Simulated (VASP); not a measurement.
# LiCdBO3 in VASP: a series of runs

One slab, LiCdBO3, is run at these levels: PBE; tasks: single point.

Program: VASP 6.6.1. These are calculated values, not measurements. Logs are shortened: lines on timing, memory, paths and dates and some standing lists are left out, and cuts for length are marked.

## Step 1: The structure

The cell holds a slab with vacuum, 12 atoms: a = 5.355 Å, b = 6.206 Å, c = 11.922 Å, α = 90.00°, β = 90.00°, γ = 67.15°.

The cell was built by a generator and needn't be a form met in nature.

## Step 2: Single point, PBE

Contents of INCAR:

```
SYSTEM = LiCdBO3
  PREC = Accurate
  ENCUT = 520
  EDIFF = 1E-6
  ISMEAR = 0
  SIGMA = 0.1
  LREAL = .FALSE.
  LASPH = .TRUE.
  NELM = 100
  ALGO = Fast
  ISIF = 2
  LWAVE = .FALSE.
  LCHARG = .FALSE.
  GGA = PE
  NBANDS = 48
```

Contents of KPOINTS:

```
regular mesh
0
G
  3 3 2
  0 0 0
```

Contents of POSCAR:

```
LiCdBO3
1.0
    5.3547540000      0.0000000000      0.0000000000
    2.4096770000      5.7192870000      0.0000000000
    0.0000000000      0.0000000000     11.9217840000
B O Li Cd
2 6 2 2
Direct
    0.3684972463      0.8139152660      0.1003129230
    0.8605277765      0.2876682006      0.1190820938
    0.5535102287      0.8080592913      0.0181990380
    0.6645379302      0.2309786167      0.1543730368
    0.2134827913      0.7659288649      0.1654093884
    0.9714941787      0.2976140208      0.0170763033
    0.9694887973      0.4071670123      0.2045762614
    0.6177931738      0.7960936389      0.3623359558
    0.3352193655      0.3904173720      0.2047420923
    0.3076545520      0.8352076054      0.3130484498
    0.8057733346      0.4231492492      0.3741232856
    0.7453371513      0.8615432308      0.1948308240
```

Potentials or basis: VASP PAW PBE potentials, release 64 (B, O, Li_sv, Cd).

Run with:

```bash
$ cat potpaw_PBE.64/B/POTCAR potpaw_PBE.64/O/POTCAR potpaw_PBE.64/Li_sv/POTCAR potpaw_PBE.64/Cd/POTCAR > POTCAR
$ mpirun -np 1 vasp_std > vasp.out
```

OUTCAR:

```text
SYSTEM = LiCdBO3
   PREC = Accurate
   ENCUT = 520
   EDIFF = 1E-6
   ISMEAR = 0
   LREAL = .FALSE.
   LASPH = .TRUE.
   NELM = 100
   ISIF = 2
   GGA = PE

 ion  position               nearest neighbor table
   1  0.368  0.814  0.100-   5 1.25   3 1.38  12 2.43
   2  0.861  0.288  0.119-   4 1.30   6 1.37   7 1.51
   3  0.554  0.808  0.018-   1 1.38  12 2.42
   4  0.665  0.231  0.154-   2 1.30   9 1.76  12 2.22
   5  0.213  0.766  0.165-   1 1.25  10 1.92   9 2.21  12 2.37
   6  0.971  0.298  0.017-   2 1.37
   7  0.969  0.407  0.205-   2 1.51   9 1.92  11 2.19  12 2.60
   8  0.618  0.796  0.362-  10 1.69  11 2.14  12 2.20
   9  0.335  0.390  0.205-   4 1.76   7 1.92   5 2.21  12 3.16
  10  0.308  0.835  0.313-   8 1.69   5 1.92  12 2.79  11 2.98
  11  0.806  0.423  0.374-   8 2.14   7 2.19  10 2.98  12 3.38
  12  0.745  0.862  0.195-   8 2.20   4 2.22   5 2.37   3 2.42   1 2.43   7 2.60  10 2.79   9 3.16
                            11 3.38

  LATTYP: Found a simple monoclinic cell.
 ALAT       =     5.3547540000
 B/A-ratio  =     2.2263924729
 C/A-ratio  =     1.1590055142
 COS(beta)  =    -0.3882699737

  Lattice vectors:

 A1 = (   5.3547540000,   0.0000000000,   0.0000000000)
 A2 = (   0.0000000000,   0.0000000000,  11.9217840000)
 A3 = (  -2.4096770000,  -5.7192870000,   0.0000000000)

Analysis of symmetry for initial positions (statically):
=====================================================================
 Subroutine PRICEL returns:
 Original cell was already a primitive cell.

 Routine SETGRP: Setting up the symmetry group for a
 simple monoclinic supercell.

 Subroutine GETGRP returns: Found  1 space group operations
 (whereof  1 operations were pure point group operations)
 out of a pool of  4 trial point group operations.

The static configuration has the point symmetry C_1 .

Analysis of symmetry for dynamics (positions and initial velocities):
=====================================================================
 Subroutine PRICEL returns:
 Original cell was already a primitive cell.

 Routine SETGRP: Setting up the symmetry group for a
 simple monoclinic supercell.

 Subroutine GETGRP returns: Found  1 space group operations
 (whereof  1 operations were pure point group operations)
 out of a pool of  4 trial point group operations.

The dynamic configuration has the point symmetry C_1 .

 Subroutine INISYM returns: Found  1 space group operations
 (whereof  1 operations are pure point group operations),
 and found     1 'primitive' translations

----------------------------------------------------------------------------------------

                                     Primitive cell

  volume of cell :     365.1091

  direct lattice vectors                    reciprocal lattice vectors
     5.354754000  0.000000000  0.000000000     0.186749942 -0.078682367  0.000000000
     2.409677000  5.719287000  0.000000000     0.000000000  0.174846970  0.000000000
     0.000000000  0.000000000 11.921784000     0.000000000  0.000000000  0.083880064

  length of vectors
     5.354754000  6.206189413 11.921784000     0.202648602  0.174846970  0.083880064

  position of ions in fractional coordinates (direct lattice)
     0.368497246  0.813915266  0.100312923
     0.860527776  0.287668201  0.119082094
     0.553510229  0.808059291  0.018199038
     0.664537930  0.230978617  0.154373037
     0.213482791  0.765928865  0.165409388
     0.971494179  0.297614021  0.017076303
     0.969488797  0.407167012  0.204576261
     0.617793174  0.796093639  0.362335956
     0.335219366  0.390417372  0.204742092
     0.307654552  0.835207605  0.313048450
     0.805773335  0.423149249  0.374123286
     0.745337151  0.861543231  0.194830824

  ion indices of the primitive-cell ions
   primitive index   ion index
                 1           1
                 2           2
                 3           3
                 4           4
                 5           5
                 6           6
                 7           7
                 8           8
                 9           9
                10          10
                11          11
                12          12

----------------------------------------------------------------------------------------

 KPOINTS: regular mesh

Automatic generation of k-mesh.
 Grid dimensions read from file:
 generate k-points for:    3    3    2

 Generating k-lattice:

  Cartesian coordinates                     Fractional coordinates (reciprocal lattice)
     0.062249981 -0.026227456  0.000000000     0.333333333  0.000000000  0.000000000
     0.000000000  0.058282323  0.000000000     0.000000000  0.333333333  0.000000000
     0.000000000  0.000000000  0.041940032     0.000000000  0.000000000  0.500000000

  Length of vectors
     0.067549534  0.058282323  0.041940032

  Shift w.r.t. Gamma in fractional coordinates (k-lattice)
     0.000000000  0.000000000  0.000000000

 Subroutine IBZKPT returns following result:
 ===========================================

 Found     10 irreducible k-points:

 Following reciprocal coordinates:
            Coordinates               Weight
  0.000000  0.000000  0.000000      1.000000
  0.333333  0.000000  0.000000      2.000000
  0.000000  0.333333  0.000000      2.000000
  0.333333  0.333333  0.000000      2.000000
 -0.333333  0.333333  0.000000      2.000000
  0.000000  0.000000  0.500000      1.000000
  0.333333  0.000000  0.500000      2.000000
  0.000000  0.333333  0.500000      2.000000
  0.333333  0.333333  0.500000      2.000000
 -0.333333  0.333333  0.500000      2.000000
   k-points           NKPTS =     10   k-points in BZ     NKDIM =     10   number of bands    NBANDS=     48
   number of dos      NEDOS =    301   number of ions     NIONS =     12
   total plane-waves  NPLWV = 172800
   dimension x,y,z NGX =    40 NGY =   48 NGZ =   90
   dimension x,y,z NGXF=    80 NGYF=   96 NGZF=  180
   ions per type =               2   6   2   2
   NGX,Y,Z   is equivalent  to a cutoff of  12.42, 12.86, 12.55 a.u.
   NGXF,Y,Z  is equivalent  to a cutoff of  24.84, 25.72, 25.10 a.u.
 SYSTEM =  LiCdBO3
   PREC   = accura    normal or accurate (medium, high low for compatibility)
   ISTART =      0    job   : 0-new  1-cont  2-samecut
   ICHARG =      2    charge: 1-file 2-atom 10-const
   ISPIN  =      1    spin polarized calculation?
   LNONCOLLINEAR =      F non collinear calculations
   LSORBIT =      F    spin-orbit coupling
   LASPH  =      T    aspherical Exc in radial PAW
   ENCUT  =  520.0 eV  38.22 Ry    6.18 a.u.   9.96 11.54 22.17*2*pi/ulx,y,z
   NELM   =    100;   NELMIN=  2; NELMDL= -5     # of ELM steps
   EDIFF  = 0.1E-05   stopping-criterion for ELM
   LREAL  =      F    real-space projection
   EDIFFG = 0.1E-04   stopping-criterion for IOM
   NSW    =      0    number of steps for IOM
   IBRION =     -1    ionic relax: 0-MD 1-quasi-New 2-CG
   NFREE  =      0    steps in history (QN), initial steepest desc. (CG)
   ISIF   =      2    stress and relaxation
   ISYM   =      2    0-nonsym 1-usesym 2-fastsym
   POTIM  = 0.5000    time-step for ionic-motion
   TEBEG  =    0.0;   TEEND  =   0.0 temperature during run
   PSTRESS=    0.0 pullay stress
   NELECT =      72.0000    total number of electrons
   NUPDOWN=      -1.0000    fix difference up-down
   EMIN   =  10.00;   EMAX   =-10.00  energy-range for DOS
   EFERMI =   0.00;   METHOD = LEGACY
   ISMEAR =     0;   SIGMA  =   0.10  broadening in eV -4-tet -1-fermi 0-gaus
   EFERMI_NEDOS =   21; number of points for ismear=-14 and -15
   IALGO  =     68    algorithm
   IMIX   =      4    mixing-type and parameters
     AMIX     =   0.40;   BMIX     =  1.00
     AMIX_MAG =   1.60;   BMIX_MAG =  1.00
  volume/ion in A,a.u.               =      30.43       205.32
  Fermi-wavevector in a.u.,A,eV,Ry     =   0.952894  1.800709 12.354195  0.908008
  Thomas-Fermi vector in A             =   2.081499
   LORBIT       =      0    0 simple, 1 ext, 2 COOP (PROOUT), +10 PAW based schemes
   GGA     = PE    functional components
   LHFCALC =     F    Hartree Fock is set to
   AEXX    =    0.0000 exact exchange contribution
   IVDW    =     0    specifies the selected vdW correction
   LEPSILON=     F    determine dielectric tensor
   LRPA    =     F    only Hartree local field effects (RPA)
 non-spin polarized calculation
 RMM-DIIS sequential band-by-band and
 Gauss-broadening in eV      SIGMA  =   0.10
  energy-cutoff  :      520.00
  volume of cell :      365.11
 maximum number of plane-waves:      9860
   NGX = 19   NGY = 23   NGZ = 45

 number of electron      71.9999993 magnetization

 Free energy of the ion-electron system (eV)
  ---------------------------------------------------
  ext. energy  EPLUGINS =         0.00000000
  ---------------------------------------------------
  free energy    TOTEN  =       -63.33601863 eV

  energy without entropy =      -63.32169738  energy(sigma->0) =      -63.32885801

 E-fermi :  -2.9214     XC(G=0):  -5.0497

 val. band max:       -3.0292140505   @ k =  -0.3333   0.3333   0.0000
 cond. band min:      -2.8770852405   @ k =   0.0000   0.0000   0.0000
 fundamental gap:      0.1521288100
 Fermi energy:        -2.9214112163

 k-point     1 :       0.0000    0.0000    0.0000
  band No.  band energies     occupation
      1     -48.3012      2.00000
      2     -47.5714      2.00000
      3     -23.6562      2.00000
      4     -22.1304      2.00000
      5     -20.9417      2.00000
      6     -20.8922      2.00000
[... 40 lines left out ...]
     47       4.2893      0.00000
     48       4.8644      0.00000
[... 457 lines left out ...]
     47       4.2939      0.00000
     48       4.8941      0.00000

------------------------ aborting loop because EDIFF is reached ----------------------------------------

  FORCE on cell =-STRESS in cart. coord.  units (eV):
  Direction    XX          YY          ZZ          XY          YZ          ZX
  --------------------------------------------------------------------------------------
  -------------------------------------------------------------------------------------
  Total        6.2234155      0.8883651     -6.8227907      0.3066393      0.5344977      2.2584402
  in kB       27.3096865      3.8983372    -29.9398740      1.3455991      2.3454909      9.9105218
  external PRESSURE =       0.4227166 kB  Pullay stress =       0.0000000 kB

 VOLUME and BASIS-vectors are now :
 -----------------------------------------------------------------------------
  energy-cutoff  :      520.00
  volume of cell :      365.11
      direct lattice vectors                 reciprocal lattice vectors
     5.354754000  0.000000000  0.000000000     0.186749942 -0.078682367  0.000000000
     2.409677000  5.719287000  0.000000000     0.000000000  0.174846970  0.000000000
     0.000000000  0.000000000 11.921784000     0.000000000  0.000000000  0.083880064

 POSITION                                       TOTAL-FORCE (eV/Angst)
 -----------------------------------------------------------------------------------
      3.93449      4.65501      1.19591         4.183688     -0.348498     -6.609298
      5.30110      1.64526      1.41967         3.642581      1.994091     -1.836147
      4.91107      4.62152      0.21697        -3.301247      0.567471      4.769614
      4.11502      1.32103      1.84040        -2.826546     -1.416682      1.335026
      2.98879      4.38057      1.97198        -1.500524     -0.303618      2.244902
      5.91927      1.70214      0.20358        -0.477892     -0.584753      1.759680
      6.17251      2.32871      2.43891         0.503371     -0.645991     -0.190822
      5.22646      4.55309      4.31969         0.612244      0.118880      0.055769
      2.73580      2.23291      2.44089        -0.714601      0.362488     -0.870092
      3.65999      4.77679      3.73210        -0.980297      0.450367      0.012524
      5.33437      2.42011      4.46022         0.276144      0.126432     -0.052702
      6.06714      4.92741      2.32273         0.583080     -0.320186     -0.618455
 -----------------------------------------------------------------------------------
    total drift:                                0.000415      0.000003     -0.000742

  FREE ENERGIE OF THE ION-ELECTRON SYSTEM (eV)
  ---------------------------------------------------
  free  energy   TOTEN  =       -63.3360186306 eV

  energy  without entropy=      -63.3216973804  energy(sigma->0) =      -63.32885801
```

It took 6.1 min on 1 thread of Intel Xeon Platinum 8488C (Sapphire Rapids), shared host; peak memory 0.49 GiB.

What came out:

| Property | Result |
| --- | --- |
| Free energy | -63.3360 eV |
| Largest force | 7.830 eV/Å |
| Band gap on the k mesh | 0.15 eV, indirect (least direct gap 0.32 eV) |

Forces in eV/Å, atoms in the order of the input:
```
B    4.184 -0.348 -6.609
B    3.643  1.994 -1.836
O   -3.301  0.567  4.770
O   -2.827 -1.417  1.335
O   -1.501 -0.304  2.245
O   -0.478 -0.585  1.760
O    0.503 -0.646 -0.191
O    0.612  0.119  0.056
Li  -0.715  0.362 -0.870
Li  -0.980  0.450  0.013
Cd   0.276  0.126 -0.053
Cd   0.583 -0.320 -0.618
```

Caveat: the k mesh is coarse (spacing up to 0.42 Å⁻¹), so the values aren't converged; the cutoff is under 1.25 times the usual one of these potentials, so pressure, stress and relaxed cells hold a basis-set (Pulay) error.

## Step 3: Single point, PBE

Contents of INCAR:

```
  PREC = Accurate
  ENCUT = 520
  EDIFF = 1E-6
  ISMEAR = 0
  SIGMA = 0.1
  LREAL = F
  LASPH = T
  NELM = 100
  ALGO = Fast
  ISIF = 2
  LWAVE = F
  LCHARG = F
  GGA = PE
  NBANDS = 48
```

Contents of KPOINTS:

```
Automatic mesh
0
Gamma
  3 3 2
```

Contents of POSCAR:

```
LiCdBO3
1.0
    5.3547540000      0.0000000000      0.0000000000
    2.4096770000      5.7192870000      0.0000000000
    0.0000000000      0.0000000000     11.9217840000
B O Li Cd
2 6 2 2
Direct
    0.3361227557      0.8253207087      0.0914421868
    0.8819991597      0.2973910909      0.1150807631
    0.5588867967      0.7797242908      0.0291523483
    0.6673589151      0.2206993634      0.1733214593
    0.2040901735      0.7744180350      0.1630838136
    1.0031863154      0.2750103291      0.0214274139
    0.9892936451      0.3883735857      0.2015471845
    0.5928833796      0.7740279514      0.3526116561
    0.2859071182      0.4127435815      0.1453013240
    0.2627897440      0.8905461467      0.2882130728
    0.8134123163      0.4237078853      0.3712380630
    0.7396583756      0.8676815834      0.2014323527
```

Potentials or basis: VASP PAW PBE potentials, release 64 (B, O, Li_sv, Cd).

Run with:

```bash
$ cat potpaw_PBE.64/B/POTCAR potpaw_PBE.64/O/POTCAR potpaw_PBE.64/Li_sv/POTCAR potpaw_PBE.64/Cd/POTCAR > POTCAR
$ mpirun -np 1 vasp_std > vasp.out
```

Run time: 7.2 min. Hardware: 1 thread of Intel Xeon Platinum 8488C (Sapphire Rapids), shared host; peak memory 0.5 GiB.

The run converged. Its results:

| Item | Value |
| --- | --- |
| Free energy | -63.9442 eV |
| Largest force | 8.236 eV/Å |
| Band gap on the k mesh | 0.23 eV, indirect (least direct gap 0.36 eV) |

Forces in eV/Å, atoms in the order of the input:
```
B    5.825 -0.820 -5.764
B   -2.674 -1.029  3.194
O   -2.669  1.465  2.301
O    1.091  1.241 -1.293
O   -3.717 -0.786  2.417
O    0.456 -0.750 -1.855
O    0.995  0.586  1.706
O   -0.362  0.900  0.399
Li   0.719 -0.297 -0.599
Li   0.160  0.290  1.205
Cd  -0.107 -0.363 -0.888
Cd   0.284 -0.437 -0.824
```

Levels at points of the mesh, in eV from the valence-band top:
| k point | band 34 | band 35 | band 36 | band 37 | band 38 | band 39 |
| --- | --- | --- | --- | --- | --- | --- |
| (0.00, 0.00, 0.00) | -0.86 | -0.58 | -0.13 | 0.23 | 2.78 | 4.43 |
| (0.00, 0.00, 0.50) | -0.86 | -0.58 | -0.13 | 0.23 | 2.77 | 4.45 |

Caveat: the k mesh is coarse (spacing up to 0.42 Å⁻¹), so the values aren't converged; the cutoff is under 1.25 times the usual one of these potentials, so pressure, stress and relaxed cells hold a basis-set (Pulay) error.

## Step 4: Single point, PBE

Contents of INCAR:

```
SYSTEM = LiCdBO3
PREC = Accurate ; ENCUT = 520
EDIFF = 1E-6 ; ISMEAR = 0
SIGMA = 0.1 ; LREAL = .False.
LASPH = .True. ; NELM = 100
ALGO = Fast ; ISIF = 2
LWAVE = .False. ; LCHARG = .False.
GGA = PE ; NBANDS = 48
```

Contents of KPOINTS:

```
regular mesh
0
Gamma
  3 3 2
  0 0 0
```

Contents of POSCAR:

```
LiCdBO3
1.0
    5.3547540000      0.0000000000      0.0000000000
    2.4096770000      5.7192870000      0.0000000000
    0.0000000000      0.0000000000     11.9217840000
B O Li Cd
2 6 2 2
Direct
    0.3047102855      0.7964695599      0.0677899382
    0.8914416054      0.2808353559      0.1280764691
    0.5651193637      0.7844121129      0.0383993704
    0.6734632398      0.2408912160      0.1771936146
    0.1772605447      0.7881555865      0.1586026890
    1.0140433472      0.2391948507      0.0331971289
    1.0292730607      0.3708276923      0.2135218185
    0.5547126056      0.7862030704      0.3489632927
    0.2588628771      0.4098316801      0.0809354540
    0.2226650050      0.9397573509      0.2981494213
    0.8168135140      0.4235736028      0.3664994266
    0.7365140163      0.8735036378      0.2056540363
```

Run with:

```bash
$ cat potpaw_PBE.64/B/POTCAR potpaw_PBE.64/O/POTCAR potpaw_PBE.64/Li_sv/POTCAR potpaw_PBE.64/Cd/POTCAR > POTCAR
$ mpirun -np 1 vasp_std > vasp.out
```

It took 6.4 min on 1 thread of Intel Xeon Platinum 8488C (Sapphire Rapids), shared host; peak memory 0.49 GiB.

The run converged. Its results:

| Quantity | Value |
| --- | --- |
| Free energy | -64.0399 eV |
| Largest force | 6.934 eV/Å |
| Band gap on the k mesh | 0.38 eV, indirect (least direct gap 0.42 eV) |

Forces in eV/Å, atoms in the order of the input:
```
B    6.758  1.250  0.920
B   -0.831  0.125  3.141
O   -5.172  0.072  0.298
O   -0.338  0.038 -0.399
O   -1.175 -0.631 -1.025
O    1.124 -0.347 -2.128
O    0.519 -0.462 -0.146
O    0.256 -0.227  0.566
Li  -0.180 -0.895  0.655
Li   0.061 -0.038 -0.385
Cd  -0.674  1.081 -0.785
Cd  -0.349  0.036 -0.711
```

Levels at points of the mesh, in eV from the valence-band top:
```
           k point  band 33  band 34  band 35  band 36  band 37  band 38  band 39  band 40
(0.00, 0.00, 0.00)    -0.93    -0.66    -0.52    -0.05     0.38     2.21     3.89     4.78
(0.00, 0.00, 0.50)    -0.93    -0.66    -0.52    -0.05     0.38     2.20     3.90     4.74
```

Caveat: the k mesh is coarse (spacing up to 0.42 Å⁻¹), so the values aren't converged; the cutoff is under 1.25 times the usual one of these potentials, so pressure, stress and relaxed cells hold a basis-set (Pulay) error.
